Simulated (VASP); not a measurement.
# CdSiN2 (R3m) in VASP: single point with PBE

Aim: the single point of CdSiN2 with PBE.

Program: VASP 6.6.1. These are calculated values, not measurements. Logs are shortened: lines on timing, memory, paths and dates and some standing lists are left out, and cuts for length are marked.

## 1. Starting point

It takes space group R3m (No. 160, trigonal). The conventional cell has a = 3.128 Å, b = 3.128 Å, c = 17.175 Å, α = 90.00°, β = 90.00°, γ = 120.00°. Cd (site symmetry 3m) has 4 N at 2.15 to 2.30 Å as nearest neighbours. Si (site symmetry 3m) is surrounded by 1 N at 1.62 Å. N (site symmetry 3m) is surrounded by 1 Si at 1.62 Å. N (site symmetry 3m) is surrounded by 3 Si at 1.92 Å.

The cell was built by a generator and needn't be a form met in nature.

## 2. Single point, PBE

Input file INCAR:

```
SYSTEM = CdSiN2
PREC     = Accurate       ! precision mode
ENCUT    = 520            ! plane-wave cutoff, eV
EDIFF    = 1E-6           ! SCF threshold, eV
ISMEAR   = -1             ! smearing method
SIGMA    = 0.02           ! smearing width, eV
LREAL    = .FALSE.        ! projectors in reciprocal space
LASPH    = .TRUE.         ! aspherical terms in the spheres
NELM     = 100            ! most SCF steps
ALGO     = Fast           ! electronic algorithm
ISIF     = 2              ! what is computed and relaxed
LWAVE    = .FALSE.        ! write WAVECAR
LCHARG   = .FALSE.        ! write CHGCAR
GGA      = PE             ! functional
NBANDS   = 21             ! bands
```

Input file KPOINTS:

```
Automatic mesh
0
G
  10 10 10
  0 0 0
```

Input file POSCAR:

```
CdSiN2
1.0
    1.5639065629      0.9029218751      5.7250019138
   -1.5639065629      0.9029218751      5.7250019138
    0.0000000000     -1.8058437501      5.7250019138
Cd Si N
1 1 2
Direct
    0.9967035431     -0.0032964569     -0.0032964569
    0.4923137606      0.4923137606      0.4923137606
    0.3979882780      0.3979882780      0.3979882780
    0.8629944183      0.8629944183      0.8629944183
```

Potentials or basis: VASP PAW PBE potentials, release 64 (Cd, Si, N).

Launch:

```console
> cat potpaw_PBE.64/Cd/POTCAR potpaw_PBE.64/Si/POTCAR potpaw_PBE.64/N/POTCAR > POTCAR
> mpirun -np 1 vasp_std > vasp.out
```

OUTCAR:

```text
SYSTEM = CdSiN2
   PREC = Accurate
   ENCUT = 520
   EDIFF = 1E-6
   ISMEAR = -1
   LREAL = .FALSE.
   LASPH = .TRUE.
   NELM = 100
   ISIF = 2
   GGA = PE

 ion  position               nearest neighbor table
   1  0.997  0.997  0.997-   3 2.15   3 2.15   3 2.15   4 2.30   2 3.32   2 3.32   2 3.32   2 3.45
                             2 3.45   2 3.45
   2  0.492  0.492  0.492-   3 1.62   4 1.92   4 1.92   4 1.92   1 3.32   1 3.32   1 3.32   1 3.45
                             1 3.45   1 3.45
   3  0.398  0.398  0.398-   2 1.62   1 2.15   1 2.15   1 2.15
   4  0.863  0.863  0.863-   2 1.92   2 1.92   2 1.92   1 2.30

  LATTYP: Found a trigonal (rhomboedric) cell.
 ALAT       =     6.0030591004
 COS(alpha) =     0.8642604635

  Lattice vectors:

 A1 = (   1.5639065629,   0.9029218751,   5.7250019138)
 A2 = (  -1.5639065629,   0.9029218751,   5.7250019138)
 A3 = (   0.0000000000,  -1.8058437501,   5.7250019138)

Analysis of symmetry for initial positions (statically):
=====================================================================
 Subroutine PRICEL returns:
 Original cell was already a primitive cell.

 Routine SETGRP: Setting up the symmetry group for a
 trigonal (rhombohedral) supercell.

 Subroutine GETGRP returns: Found  6 space group operations
 (whereof  6 operations were pure point group operations)
 out of a pool of 12 trial point group operations.

The static configuration has the point symmetry C_3v.

Analysis of symmetry for dynamics (positions and initial velocities):
=====================================================================
 Subroutine PRICEL returns:
 Original cell was already a primitive cell.

 Routine SETGRP: Setting up the symmetry group for a
 trigonal (rhombohedral) supercell.

 Subroutine GETGRP returns: Found  6 space group operations
 (whereof  6 operations were pure point group operations)
 out of a pool of 12 trial point group operations.

The dynamic configuration has the point symmetry C_3v.

 Subroutine INISYM returns: Found  6 space group operations
 (whereof  6 operations are pure point group operations),
 and found     1 'primitive' translations

----------------------------------------------------------------------------------------

                                     Primitive cell

  volume of cell :      48.5052

  direct lattice vectors                    reciprocal lattice vectors
     1.563906563  0.902921875  5.725001914     0.319712195  0.184585922  0.058224144
    -1.563906563  0.902921875  5.725001914    -0.319712195  0.184585922  0.058224144
     0.000000000 -1.805843750  5.725001914     0.000000000 -0.369171844  0.058224144

  length of vectors
     6.003059100  6.003059100  6.003059100     0.373735068  0.373735068  0.373735068

  position of ions in fractional coordinates (direct lattice)
     0.996703543  0.996703543  0.996703543
     0.492313761  0.492313761  0.492313761
     0.397988278  0.397988278  0.397988278
     0.862994418  0.862994418  0.862994418

  ion indices of the primitive-cell ions
   primitive index   ion index
                 1           1
                 2           2
                 3           3
                 4           4

----------------------------------------------------------------------------------------

 KPOINTS: Automatic mesh

Automatic generation of k-mesh.
 Grid dimensions read from file:
 generate k-points for:   10   10   10

 Generating k-lattice:

  Cartesian coordinates                     Fractional coordinates (reciprocal lattice)
     0.031971220  0.018458592  0.005822414     0.100000000  0.000000000  0.000000000
    -0.031971220  0.018458592  0.005822414     0.000000000  0.100000000  0.000000000
     0.000000000 -0.036917184  0.005822414    -0.000000000 -0.000000000  0.100000000

  Length of vectors
     0.037373507  0.037373507  0.037373507

  Shift w.r.t. Gamma in fractional coordinates (k-lattice)
     0.000000000  0.000000000  0.000000000

 Subroutine IBZKPT returns following result:
 ===========================================

 Found    116 irreducible k-points:

 Following reciprocal coordinates:
            Coordinates               Weight
  0.000000  0.000000  0.000000      1.000000
  0.100000 -0.000000  0.000000      6.000000
  0.200000 -0.000000  0.000000      6.000000
  0.300000  0.000000  0.000000      6.000000
  0.400000  0.000000  0.000000      6.000000
  0.500000  0.000000  0.000000      3.000000
[... 16 lines left out ...]
  0.300000  0.300000  0.000000      6.000000
  0.400000  0.300000  0.000000     12.000000
 [... further k-points ...]
   k-points           NKPTS =    116   k-points in BZ     NKDIM =    116   number of bands    NBANDS=     21
   number of dos      NEDOS =    301   number of ions     NIONS =      4
   total plane-waves  NPLWV = 110592
   dimension x,y,z NGX =    48 NGY =   48 NGZ =   48
   dimension x,y,z NGXF=    96 NGYF=   96 NGZF=   96
   ions per type =               1   1   2
   NGX,Y,Z   is equivalent  to a cutoff of  13.29, 13.29, 13.29 a.u.
   NGXF,Y,Z  is equivalent  to a cutoff of  26.59, 26.59, 26.59 a.u.
 SYSTEM =  CdSiN2
   PREC   = accura    normal or accurate (medium, high low for compatibility)
   ISTART =      0    job   : 0-new  1-cont  2-samecut
   ICHARG =      2    charge: 1-file 2-atom 10-const
   ISPIN  =      1    spin polarized calculation?
   LNONCOLLINEAR =      F non collinear calculations
   LSORBIT =      F    spin-orbit coupling
   LASPH  =      T    aspherical Exc in radial PAW
   ENCUT  =  520.0 eV  38.22 Ry    6.18 a.u.  11.16 11.16 11.16*2*pi/ulx,y,z
   NELM   =    100;   NELMIN=  2; NELMDL= -5     # of ELM steps
   EDIFF  = 0.1E-05   stopping-criterion for ELM
   LREAL  =      F    real-space projection
   EDIFFG = 0.1E-04   stopping-criterion for IOM
   NSW    =      0    number of steps for IOM
   IBRION =     -1    ionic relax: 0-MD 1-quasi-New 2-CG
   NFREE  =      0    steps in history (QN), initial steepest desc. (CG)
   ISIF   =      2    stress and relaxation
   ISYM   =      2    0-nonsym 1-usesym 2-fastsym
   POTIM  = 0.5000    time-step for ionic-motion
   TEBEG  =    0.0;   TEEND  =   0.0 temperature during run
   PSTRESS=    0.0 pullay stress
   NELECT =      26.0000    total number of electrons
   NUPDOWN=      -1.0000    fix difference up-down
   EMIN   =  10.00;   EMAX   =-10.00  energy-range for DOS
   EFERMI =   0.00;   METHOD = LEGACY
   ISMEAR =    -1;   SIGMA  =   0.02  broadening in eV -4-tet -1-fermi 0-gaus
   EFERMI_NEDOS =   21; number of points for ismear=-14 and -15
   IALGO  =     68    algorithm
   IMIX   =      4    mixing-type and parameters
     AMIX     =   0.40;   BMIX     =  1.00
     AMIX_MAG =   1.60;   BMIX_MAG =  1.00
  volume/ion in A,a.u.               =      12.13        81.83
  Fermi-wavevector in a.u.,A,eV,Ry     =   1.329852  2.513056 24.061991  1.768506
  Thomas-Fermi vector in A             =   2.458983
   LORBIT       =      0    0 simple, 1 ext, 2 COOP (PROOUT), +10 PAW based schemes
   GGA     = PE    functional components
   LHFCALC =     F    Hartree Fock is set to
   AEXX    =    0.0000 exact exchange contribution
   IVDW    =     0    specifies the selected vdW correction
   LEPSILON=     F    determine dielectric tensor
   LRPA    =     F    only Hartree local field effects (RPA)
 non-spin polarized calculation
 RMM-DIIS sequential band-by-band and
  energy-cutoff  :      520.00
  volume of cell :       48.51
 maximum number of plane-waves:      1326
 NGX is ok and might be reduce to    48
   NGX = 23   NGY = 23   NGZ = 23

 number of electron      26.0000000 magnetization

 Free energy of the ion-electron system (eV)
  ---------------------------------------------------
  ext. energy  EPLUGINS =         0.00000000
  ---------------------------------------------------
  free energy    TOTEN  =       -23.06616647 eV

  energy without entropy =      -23.06578114  energy(sigma->0) =      -23.06597381

 E-fermi :   5.8552     XC(G=0): -11.2929

 val. band max:        5.8379775597   @ k =   0.0000   0.0000   0.0000
 cond. band min:       6.0513135575   @ k =   0.2000   0.2000   0.2000
 fundamental gap:      0.2133359978
 Fermi energy:         5.8552046137

 k-point     1 :       0.0000    0.0000    0.0000
  band No.  band energies     occupation
      1     -12.2507      2.00000
      2      -9.0455      2.00000
      3      -3.2028      2.00000
      4      -2.7092      2.00000
      5      -2.7092      2.00000
      6      -2.0078      2.00000
[... 13 lines left out ...]
     20      18.1904      0.00000
     21      18.1904      0.00000

 k-point     2 :       0.1000   -0.0000    0.0000
  band No.  band energies     occupation
      1     -12.1215      2.00000
      2      -8.9984      2.00000
      3      -3.1088      2.00000
      4      -2.7282      2.00000
      5      -2.6406      2.00000
      6      -2.0721      2.00000
[... 13 lines left out ...]
     20      17.4280      0.00000
     21      18.0469      0.00000

 k-point     3 :       0.2000   -0.0000    0.0000
  band No.  band energies     occupation
      1     -11.7502      2.00000
      2      -8.8829      2.00000
      3      -3.0709      2.00000
      4      -2.5869      2.00000
      5      -2.4805      2.00000
      6      -2.2827      2.00000
[... 13 lines left out ...]
     20      16.4959      0.00000
     21      17.8513      0.00000
[... 457 lines left out ...]
 k-point    23 :       0.3000    0.3000    0.0000
  band No.  band energies     occupation
      1     -11.1881      2.00000
      2      -8.7811      2.00000
      3      -3.2259      2.00000
      4      -2.8367      2.00000
      5      -2.3880      2.00000
      6      -2.3641      2.00000
[... 13 lines left out ...]
     20      16.2698      0.00000
     21      17.1234      0.00000

 k-point    24 :       0.4000    0.3000    0.0000
  band No.  band energies     occupation
      1     -10.8160      2.00000
      2      -8.7381      2.00000
      3      -3.3590      2.00000
      4      -2.9374      2.00000
      5      -2.4935      2.00000
      6      -2.2632      2.00000
[... 13 lines left out ...]
     20      16.1334      0.00000
     21      17.1777      0.00000

 [... further k-points ...]
[... 5 lines left out ...]
  --------------------------------------------------------------------------------------
  -------------------------------------------------------------------------------------
  Total        1.5894146      1.5894146      1.9657858      0.0000000      0.0000000      0.0000000
  in kB       52.5000732     52.5000732     64.9320190      0.0000000      0.0000000      0.0000000
  external PRESSURE =      56.6440551 kB  Pullay stress =       0.0000000 kB

 VOLUME and BASIS-vectors are now :
 -----------------------------------------------------------------------------
  energy-cutoff  :      520.00
  volume of cell :       48.51
      direct lattice vectors                 reciprocal lattice vectors
     1.563906563  0.902921875  5.725001914     0.319712195  0.184585922  0.058224144
    -1.563906563  0.902921875  5.725001914    -0.319712195  0.184585922  0.058224144
     0.000000000 -1.805843750  5.725001914     0.000000000 -0.369171844  0.058224144

 POSITION                                       TOTAL-FORCE (eV/Angst)
 -----------------------------------------------------------------------------------
      0.00000      0.00000     17.11839         0.000000     -0.000000     -0.263643
      0.00000      0.00000      8.45549         0.000000      0.000000      0.358899
      0.00000      0.00000      6.83545         0.000000     -0.000000     -0.132455
      0.00000      0.00000     14.82193         0.000000      0.000000      0.037199
 -----------------------------------------------------------------------------------
    total drift:                                0.000000      0.000000     -0.001676

  FREE ENERGIE OF THE ION-ELECTRON SYSTEM (eV)
  ---------------------------------------------------
  free  energy   TOTEN  =       -23.0661664672 eV

  energy  without entropy=      -23.0657811431  energy(sigma->0) =      -23.06597381
```

It took 4.2 min on 1 thread of Intel Xeon 6975P-C (Granite Rapids), shared host; peak memory 0.38 GiB.

Results:

- Free energy: -23.0662 eV
- Pressure: 5.7 GPa
- Largest force: 0.359 eV/Å
- Band gap on the k mesh: none (metal or under the smearing width)

Forces in eV/Å, atoms in the order of the input:
```
Cd   0.000  0.000 -0.264
Si   0.000  0.000  0.359
N    0.000  0.000 -0.132
N    0.000  0.000  0.037
```

Stress tensor (GPa, compression positive):
```
5.25 0.00 0.00
0.00 5.25 0.00
0.00 0.00 6.49
```

Levels at points of the mesh, in eV from the Fermi level:
```csv
k point,band 10,band 11,band 12,band 13,band 14,band 15,band 16,band 17
"(0.00, 0.00, 0.00)",-4.15,-2.69,-0.37,-0.02,-0.02,2.70,6.33,6.33
"(0.50, 0.00, 0.00)",-5.18,-4.44,-3.52,-0.93,1.78,4.24,5.30,6.19
"(0.50, 0.50, 0.00)",-5.14,-3.71,-2.65,-0.65,1.11,3.01,4.60,6.96
"(0.50, 0.50, 0.50)",-4.11,-4.11,-0.09,-0.09,1.09,2.33,6.03,6.32
```
